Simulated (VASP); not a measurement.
## VASP 6.6.1 run: KH

INCAR

```
SIGMA = 0.02
ISMEAR = -1
EDIFF = 1E-7
LWAVE = .FALSE.
ENCUT = 600
LASPH = .TRUE.
IBRION = 2
PREC = Accurate
NSW = 40
LCHARG = .FALSE.
GGA = CA
NELM = 60
ISIF = 3
ADDGRID = .TRUE.
LREAL = .FALSE.
NBANDS = 18
EDIFFG = -5E-3
```

KPOINTS

```
KPOINTS created by Atomic Simulation Environment
0
Gamma
6 6 4
0 0 0
```

POSCAR

```
K  H
 1.0000000000000000
     4.7485469143163037   -0.0000000000000000   -0.0000000000000000
    -2.3742734571581519    4.1123622588601272    0.0000000000000000
    -0.0000000000000000    0.0000000000000000    5.6643559096785303
 K   H
   2   2
Cartesian
  0.0000000000000001  2.7415748392400845 -0.3547776691283763
  2.3742734571581519  1.3707874196200422  2.4774002857108890
  0.0000000000000001  2.7415748392400845  2.4789111352578255
  2.3742734571581519  1.3707874196200422  5.3110890900970906
```

The recommended LDA PAW datasets give the neutral cell 20 valence electrons.

Command

```
mpirun -np 1 vasp_std
```

OSZICAR

```
N       E                     dE             d eps       ncg     rms          rms(c)
DAV:   1     0.143219891080E+03    0.14322E+03   -0.94119E+03   756   0.105E+03
DAV:   2     0.138567708300E+00   -0.14308E+03   -0.13765E+03   792   0.318E+02
DAV:   3    -0.111010124044E+02   -0.11240E+02   -0.11199E+02  1420   0.636E+01
DAV:   4    -0.114763779573E+02   -0.37537E+00   -0.37507E+00   998   0.106E+01
DAV:   5    -0.114908420508E+02   -0.14464E-01   -0.14463E-01  1200   0.155E+00    0.616E+00
DAV:   6    -0.103093399095E+02    0.11815E+01   -0.14181E+00   826   0.327E+00    0.424E+00
DAV:   7    -0.100163030417E+02    0.29304E+00   -0.13572E+00   896   0.280E+00    0.222E+00
DAV:   8    -0.100387237448E+02   -0.22421E-01   -0.11985E-01   928   0.157E+00    0.356E-01
DAV:   9    -0.100371499659E+02    0.15738E-02   -0.22587E-02   874   0.472E-01    0.171E-01
DAV:  10    -0.100380341754E+02   -0.88421E-03   -0.29430E-03   928   0.166E-01    0.259E-02
...
DAV:   5    -0.100865332732E+02    0.22111E-05   -0.39191E-05  1422   0.373E-02    0.460E-03
DAV:   6    -0.100865335533E+02   -0.28014E-06   -0.73021E-07   938   0.507E-03    0.966E-04
DAV:   7    -0.100865335474E+02    0.59069E-08   -0.29023E-08   636   0.120E-03
   5 F= -.10086534E+02 E0= -.10086534E+02  d E =-.483764E-01
       N       E                     dE             d eps       ncg     rms          rms(c)
DAV:   1    -0.100865688663E+02   -0.35313E-04   -0.15840E-03   788   0.281E-01    0.288E-02
DAV:   2    -0.100865550136E+02    0.13853E-04   -0.23825E-05   928   0.377E-02    0.157E-02
DAV:   3    -0.100865468186E+02    0.81951E-05   -0.11771E-05   928   0.277E-02    0.494E-03
DAV:   4    -0.100865468218E+02   -0.32421E-08   -0.72405E-07  1148   0.610E-03
   6 F= -.10086547E+02 E0= -.10086547E+02  d E =-.132744E-04
```

Standard output (part)

```
POSCAR found type information on POSCAR K H
 POSCAR found :  2 types and       4 ions
 LDA part: xc-table for (Slater(with rela. corr.)+CA(PZ))
 , standard interpolation
 POSCAR, INCAR and KPOINTS ok, starting setup
 WAVECAR not read
 entering main loop
 curvature:   0.00 expect dE= 0.000E+00 dE for cont linesearch  0.000E+00
 search vector abs. value=  0.265E-01
 bond charge predicted
 trial-energy change:   -0.023165  1 .order   -0.023017   -0.026517   -0.019516
 step:   3.0150(harm=  3.7878)  dis= 0.00013  next Energy=   -10.082199 (dE=-0.440E-01)
 bond charge predicted
 curvature:  -1.75 expect dE=-0.987E-03 dE for cont linesearch -0.977E-03
 ZBRENT: extrapolating
 opt :   3.5101  next Energy=   -10.086590 (dE=-0.484E-01)
 bond charge predicted
 curvature:  -1.71 expect dE=-0.287E-04 dE for cont linesearch -0.959E-05
 ZBRENT: bracketing found
 ZBRENT: interpolating
 opt :   3.4399  next Energy=   -10.086537 (dE=-0.484E-01)
 bond charge predicted
 curvature:  -1.55 expect dE=-0.197E-04 dE for cont linesearch -0.377E-05
 ZBRENT: accuracy reached
 trial: gam=-0.00910 g(F)=  0.268E-06 g(S)=  0.125E-04 ort = 0.254E-03 (trialstep = 0.149E+01)
 search vector abs. value=  0.103E-04
 bond charge predicted
 ZBRENT: can't locate minimum, use default step
 step:   5.9519(harm=  6.8032)  dis= 0.00034  next Energy=   -10.086569 (dE=-0.355E-04)
 reached required accuracy - stopping structural energy minimisation
```

From OUTCAR

```
k-points           NKPTS =     21   k-points in BZ     NKDIM =     21   number of bands    NBANDS=     18

   NELECT =      20.0000    total number of electrons

   dimension x,y,z NGX =    40 NGY =   40 NGZ =   48
   dimension x,y,z NGXF=    80 NGYF=   80 NGZF=   96

  energy-cutoff  :      600.00
  volume of cell :       99.28
      direct lattice vectors                 reciprocal lattice vectors
     4.590863261  0.000000000  0.000000000     0.217823957  0.125760720 -0.000000000
    -2.295431631  3.975804210  0.000000000     0.000000000  0.251521440 -0.000000000
     0.000000000  0.000000000  5.439145944     0.000000000 -0.000000000  0.183852393

 k-points in reciprocal lattice and weights: KPOINTS created by Atomic Simulation Env
   0.00000000  0.00000000  0.00000000       0.007
   0.16666667  0.00000000  0.00000000       0.042
   0.33333333  0.00000000  0.00000000       0.042
   0.50000000  0.00000000  0.00000000       0.021
   0.16666667  0.16666667  0.00000000       0.042
   0.33333333  0.16666667  0.00000000       0.083
   0.33333333  0.33333333  0.00000000       0.014
   0.00000000  0.00000000  0.25000000       0.014
   ...

 E-fermi :  -1.4533

 k-point     1 :       0.0000    0.0000    0.0000
  band No.  band energies     occupation
      1     -30.5544      2.00000
      2     -30.4869      2.00000
      3     -14.4677      2.00000
      4     -14.3143      2.00000
      5     -14.3143      2.00000
      6     -14.1831      2.00000
      7     -14.1831      2.00000
      8     -14.0824      2.00000
      9      -3.8246      2.00000
     10      -2.2349      2.00000
     11       3.7005      0.00000
     12       3.8996      0.00000
     13       4.2947      0.00000
     14       4.2947      0.00000
     15       5.1125      0.00000
     16       5.1125      0.00000
     17       5.5450      0.00000
     18       5.5450      0.00000

 k-point     2 :       0.1667    0.0000    0.0000
  band No.  band energies     occupation
      1     -30.5492      2.00000
      2     -30.4898      2.00000
      3     -14.4432      2.00000
      4     -14.3346      2.00000
      5     -14.3283      2.00000
      6     -14.2114      2.00000
      7     -14.1787      2.00000
      8     -14.1036      2.00000
      9      -3.5891      2.00000
     10      -2.1642      2.00000
     11       2.5618      0.00000
     12       3.6261      0.00000
     13       4.5276      0.00000
     14       4.6115      0.00000
     15       5.2312      0.00000
     16       5.2387      0.00000
     17       5.3777      0.00000
     18       5.9805      0.00000

 k-point     3 :       0.3333    0.0000    0.0000
  band No.  band energies     occupation
      1     -30.5367      2.00000
      2     -30.4978      2.00000
      3     -14.3809      2.00000
      4     -14.3777      2.00000
      5     -14.3532      2.00000
      6     -14.2636      2.00000
      7     -14.1727      2.00000
      8     -14.1592      2.00000
      9      -3.0282      2.00000
     10      -2.0854      2.00000
     11       1.5801      0.00000
     12       3.4511      0.00000
     13       4.3749      0.00000
     14       4.8175      0.00000
     15       4.8797      0.00000
     16       5.1185      0.00000
     17       6.1062      0.00000
     18       6.9089      0.00000

 ...

  Total       -0.0158693     -0.0158693      0.0103880      0.0000000     -0.0000000      0.0000000
  in kB       -0.2561053     -0.2561053      0.1676452      0.0000000     -0.0000000      0.0000000
  external PRESSURE =      -0.1148551 kB  Pullay stress =       0.0000000 kB

 POSITION                                       TOTAL-FORCE (eV/Angst)
 -----------------------------------------------------------------------------------
      0.00000      2.65054      5.09871         0.000000      0.000000      0.000994
      2.29543      1.32527      2.37913         0.000000      0.000000      0.000994
      0.00000      2.65054      2.38012        -0.000000     -0.000000     -0.000994
      2.29543      1.32527      5.09969        -0.000000     -0.000000     -0.000994
 -----------------------------------------------------------------------------------
    total drift:                                0.000000     -0.000000     -0.000032

  FREE ENERGIE OF THE ION-ELECTRON SYSTEM (eV)
  ---------------------------------------------------
  free  energy   TOTEN  =       -10.0865468218 eV

  energy  without entropy=      -10.0865468218  energy(sigma->0) =      -10.08654682
```

| ionic step | ΔE (meV/atom) | volume (Å³) | largest force (eV/Å) | pressure (GPa) | electronic steps |
| --- | --- | --- | --- | --- | --- |
| 1 | 0.0 | 110.61 | 0.001 | -1.23 | 15 |
| 2 | -5.8 | 107.24 | 0.001 | -0.94 | 9 |
| 3 | -11.9 | 100.64 | 0.001 | -0.20 | 10 |
| 4 | -12.1 | 99.07 | 0.001 | 0.02 | 8 |
| 5 | -12.1 | 99.29 | 0.001 | -0.02 | 7 |
| 6 | -12.1 | 99.28 | 0.001 | -0.01 | 4 |

It converged. Results: relaxed cell vector lengths 4.591, 4.591, 5.439 Å; relaxed cell volume 99.28 Å³.

 The volume moved far on the plane waves of the start cell, so a restart from CONTCAR is due.

On sound settings the LDA relaxation ends at 99.22 Å³.

The run took about 4.3 min on one core of a shared host (Intel Xeon Platinum 8488C) and held 0.41 GiB at most.
